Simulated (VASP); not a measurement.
These are PBE GGA, VASP's PBE PAW potentials (set 64) (plane waves; VASP 6.6.1) values and carry that method's errors.

VASP ran on this input.

### KPOINTS
```
Automatic mesh
0
Gamma
5 5 4
0 0 0
```

INCAR:
```
SYSTEM = CuAu
PREC = Accurate; ENCUT = 400; LREAL = .False.
LASPH = .True.
EDIFF = 1E-6; NELM = 100; ALGO = Normal
LMAXMIX = 6
ISMEAR = 1; SIGMA = 0.1
GGA = PE
ISIF = 2
LWAVE = .False.; LCHARG = .False.
```

File POSCAR:
```
CuAu
2.7374660
  1.0000000000   0.0000000000   0.0000000000
  0.0000000000   1.0450343493   0.0000000000
  0.0000000000   0.0000000000   1.3182731767
Cu Au
1 1
Cart
  0.0000000000   0.0000000000   0.0000000000
  0.5128910000   0.5225171746   0.6591365884
```

POTCAR, in this order: Cu Au (PBE.64 set). Program: vasp_std.

What VASP printed:

**OSZICAR**
```
       N       E                     dE             d eps       ncg     rms          rms(c)
DAV:   1     0.114953384953E+03    0.11495E+03   -0.97864E+03   842   0.175E+03
DAV:   2    -0.379194358165E+01   -0.11875E+03   -0.11323E+03   824   0.303E+02
DAV:   3    -0.801799566867E+01   -0.42261E+01   -0.41929E+01  1041   0.649E+01
DAV:   4    -0.806119102961E+01   -0.43195E-01   -0.43187E-01   965   0.585E+00
DAV:   5    -0.806235429766E+01   -0.11633E-02   -0.11632E-02  1184   0.102E+00    0.121E+01
DAV:   6    -0.748654878602E+01    0.57581E+00   -0.76747E+00   818   0.821E+01    0.551E+00
DAV:   7    -0.715989856712E+01    0.32665E+00   -0.30181E+00   957   0.844E+01    0.569E+00
DAV:   8    -0.710115320497E+01    0.58745E-01   -0.25465E-01  1118   0.139E+01    0.269E+00
DAV:   9    -0.709361015752E+01    0.75430E-02   -0.31703E-02  1242   0.509E+00    0.207E-01
DAV:  10    -0.709321418770E+01    0.39597E-03   -0.42772E-03  1229   0.140E+00    0.928E-02
DAV:  11    -0.709321715634E+01   -0.29686E-05   -0.11316E-04  1256   0.263E-01    0.362E-02
DAV:  12    -0.709321160077E+01    0.55556E-05   -0.74137E-06  1087   0.878E-02    0.269E-03
DAV:  13    -0.709321133419E+01    0.26657E-06   -0.45410E-07   594   0.212E-02
   1 F= -.70932113E+01 E0= -.70926495E+01  d E =-.168549E-02
```

### OUTCAR
```
------------------------ aborting loop because EDIFF is reached ----------------------------------------
  FORCE on cell =-STRESS in cart. coord.  units (eV):
  Direction    XX          YY          ZZ          XY          YZ          ZX
  --------------------------------------------------------------------------------------
  Total        2.4099887      0.9299740      1.6468945      0.0000000      0.0000000      0.0000000
  in kB      136.6291598     52.7228914     93.3671654      0.0000000      0.0000000      0.0000000
  external PRESSURE =      94.2397389 kB  Pullay stress =       0.0000000 kB
  volume of cell :       28.26
      direct lattice vectors                 reciprocal lattice vectors
     2.737466000  0.000000000  0.000000000     0.365301341  0.000000000  0.000000000
     0.000000000  2.860746000  0.000000000     0.000000000  0.349559171  0.000000000
     0.000000000  0.000000000  3.608728000     0.000000000  0.000000000  0.277105950
 POSITION                                       TOTAL-FORCE (eV/Angst)
 -----------------------------------------------------------------------------------
      0.00000      0.00000      0.00000         0.146536      0.000000      0.000000
      1.40402      1.43037      1.80436        -0.146536      0.000000      0.000000
 -----------------------------------------------------------------------------------
    total drift:                                0.000105      0.000000     -0.000000
  FREE ENERGIE OF THE ION-ELECTRON SYSTEM (eV)
  ---------------------------------------------------
  free  energy   TOTEN  =        -7.0932113342 eV

  energy  without entropy=       -7.0915258410  energy(sigma->0) =       -7.09264950
```
(Selected blocks of OUTCAR.)

**OUTCAR**
```
 val. band max:        9.5041856387   @ k =   0.2000   0.4000   0.5000

 cond. band min:       9.5469937180   @ k =   0.4000   0.2000   0.5000


 Fermi energy:         9.5421716757

 k-point     1 :       0.0000    0.0000    0.0000
  band No.  band energies     occupation
      1      -0.8647      2.00000
      2       2.3456      2.00000
      3       2.5558      2.00000
      4       4.8058      2.00000
      5       5.1678      2.00000
      6       6.0807      2.00000
      7       6.2446      2.00000
      8       7.0113      2.00000
      9       7.4408      2.00000
     10       7.6670      2.00000
     11       7.6980      2.00000
     12      11.4915     -0.00000
     13      17.7838      0.00000
     14      18.2847      0.00000
     15      19.9925      0.00000

 k-point     2 :       0.2000    0.0000    0.0000
  band No.  band energies     occupation
      1       0.0863      2.00000
      2       2.8383      2.00000
      3       3.1422      2.00000
      4       4.5637      2.00000
      5       5.0458      2.00000
      6       5.6223      2.00000
      7       6.4188      2.00000
      8       6.7469      2.00000
      9       6.9685      2.00000
     10       7.0437      2.00000
     11       7.4852      2.00000
     12      13.7175      0.00000
     13      15.3530      0.00000
     14      18.2290      0.00000
     15      19.9277      0.00000

 k-point     3 :       0.4000    0.0000    0.0000
  band No.  band energies     occupation
      1       2.0549      2.00000
      2       3.5470      2.00000
      3       3.6176      2.00000
      4       4.4955      2.00000
      5       4.8672      2.00000
      6       5.5847      2.00000
      7       6.1053      2.00000
      8       6.2224      2.00000
      9       6.6273      2.00000
     10       6.9893      2.00000
     11       7.7423      2.00000
     12      10.6701     -0.00000
     13      17.7051      0.00000
     14      18.6937      0.00000
     15      21.9311      0.00000
...
```

Unless said otherwise, spin-orbit coupling is left out, though it shifts the bands of the heavy elements here.

The compound is CuAu in the L1_0 structure, with the tetragonal cell strained to an orthorhombic one. The cell was not relaxed at this level, atoms are displaced from their ideal sites. The k-mesh is coarse (spacing up to 0.46 per Å, 2π included), so the numbers may not be converged in it. CuAu is a metal: the small gap between the printed "val. band max" and "cond. band min" comes only from the few k-points sampled. The run is one of a series of settings (KPOINTS 5×5×4 Γ-centred mesh against the base run), some of them coarse on purpose.
